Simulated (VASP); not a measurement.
Here is a VASP 6.6.1 calculation.

INCAR

```
ALGO = Normal ; EDIFF = 1E-8
ENCUT = 520 ; GGA = PS
ISIF = 2 ; ISMEAR = 0
ISPIN = 2 ; LASPH = True
LCHARG = False ; LEFG = True
LMAXMIX = 4 ; LORBIT = 11
LREAL = False ; LWAVE = False
MAGMOM = 3 0 ; NELM = 100
PREC = Accurate ; SIGMA = 0.02
```

The input KPOINTS:

```
k-points
0
Gamma
  10 10 10
```

POSCAR

```
CrN
1.0
    2.6064777300      0.0000000000      0.0000000000
    0.0000000000      2.6064777300      0.0000000000
    0.0000000000      0.0000000000      2.6064777300
Cr N
1 1
Direct
    0.0000000000      0.0000000000      0.0000000000
    0.5000000000      0.5000000000      0.5000000000
```

Potentials or basis: VASP PAW PBE potentials, release 64 (Cr_pv, N).

Command:

```console
$ cat potpaw_PBE.64/Cr_pv/POTCAR potpaw_PBE.64/N/POTCAR > POTCAR
$ mpirun -np 1 vasp_std > vasp.out
```

Problem. What does it give for the pressure?

Solution. -37.3 GPa.

Problem. Estimate the net moment.

Solution. 1.07 μB per cell.

Problem. What does it give for the band gap on the k mesh?

Solution. None (metal or under the smearing width).

Problem. Estimate the site moments.

Solution. Cr +1.24; N -0.18 μB.

Electric field gradients, principal values (V/Å²):
```tsv
atom	Vxx	Vyy	Vzz
1 Cr	0.000	0.000	0.000
2 N	0.000	0.000	0.000
```

Caveat: the pressure on the cell as given is tens of GPa; the PAW data sets were made with another functional, which shifts forces and pressure a little; a cell with one magnetic atom can't hold antiferromagnetic order, which such compounds often take. With open d or f shells a metallic result of PBEsol can be an artefact of self-interaction; +U or a hybrid may open a gap.

Run time: the VASP run behind this (2 atoms in its input) took 58 s of wall time on one MPI rank of AMD EPYC 7571. The host was shared with other jobs.
